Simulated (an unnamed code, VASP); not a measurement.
# Mo2N: VASP beside the unnamed code

One calculation is typed for both programs; each brings its own data sets. How far apart do they land? The cell is taken from a series of runs on this material, whose earlier steps may have relaxed, scaled, displaced or heated it; both programs get it as it stands.

Method: plane waves, with VASP 6.6.1 beside it; PBE, in the unnamed code.

**1. The structure**

The cell holds 3 atoms: 1 N and 2 Mo. Its edges and angles: a = 2.913 Å, b = 2.913 Å, c = 28.600 Å, α = 90.0°, β = 90.0°, γ = 120.0°. Vacuum lies along c.

**2. The unnamed code: zone-centre phonons, PBE**

The unnamed code runs on its PAW soft_1 files.

Second derivatives magnify differences that forces hide, and they need a tight electronic threshold.

Contents of input.yaml:

```yaml
crystal:
  lattice:
    - [2.91319126, 0.0, 0.0]
    - [-1.45659563, 2.5228976372, 0.0]
    - [0.0, 0.0, 28.6]
  atoms:
    - { symbol: "N", position: [0.0, 0.0, 0.3496503497] }
    - { symbol: Mo, position: [0.3333333333, 0.6666666667, 0.3945388671] }
    - { symbol: Mo, position: [0.6666666667, 0.3333333333, 0.3047618322] }
  periodic: [true, true, false]
kpoints:
  mp_grid: { grid: [18, 18, 1] }
hamiltonian:
  xc: pbe
  pseudopotentials: { kind: paw, paw: { folder: soft_1 } }
scf:
  occupations: { method: methfessel_paxton, width: 0.2 }
output:
  eigenvalues: true
phonons:
  method: dfpt
```

Started as:

```
$ dft run input.yaml --threads 4 --pin off --max-ram 16384MiB --backend cpu --events-out ev --progress --plain --runs-dir out
```

Numbers of over 12 decimals in the logs are rounded to 6 here.

The program printed:

```text
Warning: crystal.symmetry: narrowed to the stabiliser of the run's FFT grids — unitary ops 12 → 6. A phonons.method: dfpt run fills in the rows of the dynamical matrix that it does not solve by its symmetry operations, which is exact only for operations that map its FFT grids onto themselves: filled in by any other, the frequencies could depend on the order in which like atoms are typed, or, by more than the grids' own error, on where the crystal sits among the grids' points. Excluded: 6 operations. The run can therefore solve more perturbations, solve them on more k-points, or both, and cost more. [rest of the remark cut]
Engine: dft, aarch64-unknown-linux-gnu
Pseudopotentials: kind: paw
Pseudopotential: N, paw, valence charge 5, recommended cutoff 420 eV (normal), soft_1/N.paw
Pseudopotential: Mo, paw, valence charge 14, recommended cutoff 420 eV (normal), soft_1/Mo.paw
Functional definition: PBE
  parameter kappa = 0.804
  parameter beta = 0.066725
  exchange = pbe_x(kappa = kappa, mu = beta*pi^2/3)
  correlation = pbe_c(beta = beta)
Crystal: 3 atoms, lattice volume = 210.201 Å³
Basis set: ecut = 420 eV, 4091 PW (Γ), exchange–correlation on 40×40×384 points (8 copies of the dense FFT grid, shifted against one another)
Bands: 21, of which v1, the nominal top of the filled ones, is band 17 counted from 1 (16 counted from 0)
Symmetry: 12 space group operations
k-points: 91 of 324 (irreducible under 2 space group operations, time reversal used)
Non-local potential: N, projectors of the file, l = 0: 2, l = 1: 2, l = 2: 1
Non-local potential: Mo, projectors of the file, l = 0: 3, l = 1: 2, l = 2: 2, l = 3: 1
PAW form: soft (Blöchl's): semilocal exchange-correlation on the pseudo side does not see the compensation charge
PAW one-centre angular grid: N, 110 points (default); XC on 64 Gauss nodes
PAW one-centre angular grid: Mo, 590 points (default); XC on 64 Gauss nodes
Initial density: superposition of atomic densities (neutral atoms: chi_scale 0, normalization atom)
Initial wavefunctions: pseudopotential atomic-orbital guess
Functional: x = pbe(κ = 0.804, μ = 0.219515), c = pbe(β = 0.066725)
SCF iter   1: F=—  HF=-10297.617945 eV  |F-HF|=—  |Δ(HF+E_count)|=         —  Δρ=7.44e-2  dr2=1.65e1  ethr=3.10e-3  ⟨swp⟩=12.0  Hψ=33473  notcnv=0
automatic band count: the SCF goes on with 25 bands, as 21 were too few: the levels above may hold too much charge
preconditioner: auto → LDOS  [metal: Δε(μ)=0.047 eV  Ē_g=9.704 eV  σ=0.200 eV  W_gap=0.20  n_scr=18 (ndim 8)  ℏωp=10.6 eV  f_vac=0.741  D(μ)=1.34/eV (n_scr^D=8)  β→1.0]
SCF iter   2: F=—  HF=-10298.551757 eV  |F-HF|=—  |Δ(HF+E_count)|=   9.34e-1  S|Δr|=    0.00e0  Δρ=9.41e-2  dr2=2.61e1  ethr=3.10e-3  ⟨swp⟩=5.9  Hψ=8399  notcnv=0  defer=175
SCF iter   3: F=—  HF=-10293.828995 eV  |F-HF|=—  |Δ(HF+E_count)|=    4.72e0  S|Δr|=    0.00e0  Δρ=1.22e-2  dr2=1.91e-1  ethr=3.10e-3  ⟨swp⟩=4.7  Hψ=7157  notcnv=0  defer=142
SCF iter   4: F=—  HF=-10293.824587 eV  |F-HF|=—  |Δ(HF+E_count)|=   4.41e-3  S|Δr|=    0.00e0  Δρ=3.76e-3  dr2=5.14e-2  ethr=5.78e-4  ⟨swp⟩=3.4  Hψ=5706  notcnv=0  defer=147
SCF iter   5: F=—  HF=-10293.812992 eV  |F-HF|=—  |Δ(HF+E_count)|=   1.16e-2  S|Δr|=    0.00e0  Δρ=1.52e-3  dr2=6.24e-3  ethr=1.56e-4  ⟨swp⟩=3.3  Hψ=3919  notcnv=0  defer=147
SCF iter   6: F=—  HF=-10293.812072 eV  |F-HF|=—  |Δ(HF+E_count)|=   9.20e-4  S|Δr|=    0.00e0  Δρ=3.86e-4  dr2=3.52e-4  ethr=1.89e-5  ⟨swp⟩=3.5  Hψ=4378  notcnv=0  defer=147
SCF iter   7: F=—  HF=-10293.812152 eV  |F-HF|=—  |Δ(HF+E_count)|=   8.03e-5  S|Δr|=    0.00e0  Δρ=1.09e-4  dr2=2.95e-5  ethr=1.07e-6  ⟨swp⟩=4.2  Hψ=5001  notcnv=0  defer=147
SCF iter   8: F=—  HF=-10293.812159 eV  |F-HF|=—  |Δ(HF+E_count)|=   7.04e-6  S|Δr|=    0.00e0  Δρ=3.56e-5  dr2=3.46e-6  ethr=8.94e-8  ⟨swp⟩=3.9  Hψ=4750  notcnv=0  defer=147
SCF iter   9: F=—  HF=-10293.812301 eV  |F-HF|=—  |Δ(HF+E_count)|=   1.41e-4  S|Δr|=    0.00e0  Δρ=6.94e-6  dr2=6.15e-8  ethr=1.05e-8  ⟨swp⟩=3.6  Hψ=4172  notcnv=0  defer=149
SCF iter  10: F=—  HF=-10293.812301 eV  |F-HF|=—  |Δ(HF+E_count)|=   5.79e-8  S|Δr|=    0.00e0  Δρ=1.72e-6  dr2=4.57e-9  ethr=1.86e-10  ⟨swp⟩=3.8  Hψ=4933  notcnv=0  defer=149
SCF iter  11: F=—  HF=-10293.812301 eV  |F-HF|=—  |Δ(HF+E_count)|=   6.75e-9  S|Δr|=    0.00e0  Δρ=4.75e-7  dr2=5.79e-10  ethr=1.38e-11  ⟨swp⟩=4.1  Hψ=5151  notcnv=0  defer=149
SCF iter  12: F=—  HF=-10293.812301 eV  |F-HF|=—  |Δ(HF+E_count)|=   1.85e-9  S|Δr|=    0.00e0  Δρ=9.47e-8  dr2=1.43e-11  ethr=1.76e-12  ⟨swp⟩=3.9  Hψ=4425  notcnv=0  defer=149
SCF iter  13: F=-10293.812301 eV  HF=-10293.812301 eV  |F-HF|=2.18e-11  |Δ(HF+E_count)|=  3.97e-10  S|Δr|=    0.00e0  Δρ=2.09e-8  dr2=7.43e-13  ethr=1.00e-12  ⟨swp⟩=24.9  Hψ=20890  notcnv=0
SCF 1 converged in 13 iterations: F = -10293.812301 eV  dr2 = 7.43e-13
  greatest PAW one-centre occupation: 0.999 electrons in one spin orbital (limit 2), on the Mo atom at site 2 (counted from 0), in its partial waves of l = 0
DFPT response loops at Γ: preconditioner auto → none (partly filled bands, converged f_vac=0.746); β = 0.50; Broyden in place of MSR1
SCF converged after 13 iterations
Stability not checked: this state was not tested for a lower state beside it, because cold or Methfessel-Paxton smearing, or corrected tetrahedra, fill the levels in a way that the test cannot read (fill_not_monotonic; see scf.lower_state_search)
Free energy (F): -10293.812301 eV
Harris-Foulkes:  -10293.812301 eV  (|F-HF|=2.18e-11)
Internal energy: -10293.811125 eV  (E = F + TS)
E sigma→0 (E₀):  -10293.812007 eV
Entropy (-TS):   -0.001176 eV (-0.392 meV/atom)
Fermi energy:    -4.926639 eV
Step filling:    the computed levels leave a gap of 0.0000 eV = 0.0 smearing widths at the electron count; against every level under it full and every level over it empty, smearing changes F+E_penalty+E_count by +1.016 meV and its σ→0 estimate by +1.310 meV
--- Per-component energies (eV) ---
  E_band       = -926.223007
  E_kinetic    = 967.926749
  E_local      = -78078.839403  (includes V_loc(G=0)·N_el)
  E_nonlocal   = 333.260252
  E_hartree    = 38350.062004
  E_xc         = -408.079060
  E_vxc        = -509.704773  (∫ρ·V_xc dr)
  E_paw        = -6551.465982  (= ΣΔE_a)
  E_vpaw       = -338.990753  (= ΣTr[D̂ρ^β])
  E_aug_tail   = 0.001004  (compensation charges beyond the density's cutoff)
  E_ewald      = 35093.323312
  E_smearing   = -0.001176  (= −TS)
  E_closure    = 0.000000  (closes the sum)
  Σ components = -10293.812301   (vs F -10293.812301, Δ=0.00e0)
--- Band table (eV; the first three rows and the last of 91) ---
  k-point 0: bands = [... 13 lower, -6.2476, -6.2476, -6.0701, -5.7373, -4.6555, -4.6555, -4.6018, -4.4078, ... 4 higher]
  k-point 1: bands = [... 13 lower, -6.4466, -6.1639, -5.9866, -5.8623, -5.0006, -4.7965, -4.4776, -4.2290, ... 4 higher]
  k-point 2: bands = [... 13 lower, -6.8525, -6.2273, -5.9192, -5.7967, -4.9713, -4.9197, -4.5175, -3.9891, ... 4 higher]
  k-point 90: bands = [... 13 lower, -6.8759, -6.4530, -5.8664, -4.5849, -3.8135, -3.2274, -2.8767, -1.9373, ... 4 higher]
  ° read free of the cell's end (the report's vacuum.weakly_bound_levels)
--- Phonons (Γ-DFPT): 6 representative perturbations + reference, on 91 of 324 k-points (Σ response iterations 34) ---
  ASR residual: 4.564e-5 → 0.000e0 eV/Å²; symmetrization residual: 8.339e-6 eV/Å²
  The last average, over the group as it would stand without the narrowing to the FFT grids, took up to 1.150e-7 eV/Å² of the zone centre's force constants
  ASR residual per site (eV/Å²): 8.77e-6 4.56e-5 4.47e-5
  Γ frequencies (cm⁻¹): 0.00 0.00 0.00 115.70 115.70 151.11 151.11 213.96 610.92
  non-analytic LO–TO correction: not included (Born effective charges unavailable; polar crystals: no LO–TO splitting at Γ)
```

It took 1.7 min on 4 threads of Arm Neoverse V1, shared host; peak memory 1.4 GiB.

The column dr2 measures how far the density is from self-consistency, as an energy; F and HF (Harris–Foulkes) agree once it is small.

[end of part 1 of 2]

[Lines on the potential files, build, host, timing and source positions are cut from VASP's logs without a mark.]

[Logs are printed without paths, hosts, clocks, repeated set-up lines and the standing remarks that a program may print on its own settings, such as how far it seeks lower states.]

[Hosts, paths, dates, database ids (printed as entryN), source tags and the programs' standing remarks are cut or masked in the printed files.]

[VASP runs that did not converge can be left out without a line of their own.]
